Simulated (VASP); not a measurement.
Input of a VASP 6.6.1 run:

Contents of INCAR:

```
PREC     = Accurate       # precision mode
ENCUT    = 520            # plane-wave cutoff, eV
EDIFF    = 1E-7           # SCF threshold, eV
ISMEAR   = 1              # smearing method
SIGMA    = 0.001          # smearing width, eV
LREAL    = False          # projectors in reciprocal space
LASPH    = True           # aspherical terms in the spheres
NELM     = 150            # most SCF steps
ALGO     = Normal         # electronic algorithm
ISIF     = 2              # what is computed and relaxed
LWAVE    = False          # write WAVECAR
LCHARG   = True           # write CHGCAR
ISPIN    = 2              # spin polarisation
MAGMOM   = 0.2 0.2 0.2 0.2 0.2 # initial moments
LORBIT   = 11             # projections on sites
GGA      = PE             # functional
LELF     = True           # ELF
LVHAR    = True         
NBANDS   = 34             # bands
ISYM     = 0
```

Contents of KPOINTS:

```
Automatic mesh
0
Gamma
  3 3 2
```

The input POSCAR:

```
Hg2I3
1.0
    4.3998870000     -0.0163960000      0.0089750000
   -0.0163960000      4.3383470000     -0.0061190000
    0.0254620000     -0.0173600000     12.4198070000
Hg I
2 3
Direct
    0.9593735049      0.0395248489      0.9877086234
    0.5224993221      0.4942758845      0.4747927277
    0.0191043999      0.4475710688      0.1520373244
    0.5130548231     -0.0046116722      0.3888202219
    0.5169719674      0.9697780164      0.8558338506
```

Potentials or basis: VASP PAW PBE potentials, release 64 (Hg, I).

Run with:

```bash
$ cat potpaw_PBE.64/Hg/POTCAR potpaw_PBE.64/I/POTCAR > POTCAR
$ mpirun -np 1 vasp_std > vasp.out
```

Q: Estimate the largest force.

A: 3.859 eV/Å.

Q: Estimate the net moment.

A: 0.11 μB per cell.

Q: What does it give for the site moments?

A: Hg +0.00, +0.03; I +0.00, +0.04 μB.

Stress tensor (GPa, compression positive):
```
 2.48  0.33  1.52
 0.33 15.73  0.92
 1.52  0.92  4.33
```

Caveat: the k mesh is coarse (spacing up to 0.48 Å⁻¹), so the values aren't converged. The run has no spin-orbit coupling, so splittings on Hg, I are missing.

Run time: the PBE single point behind this (5 atoms in its input) took 2.3 min on one MPI rank of Intel Xeon Platinum 8488C (Sapphire Rapids). The host was shared with other jobs, which can slow a run.
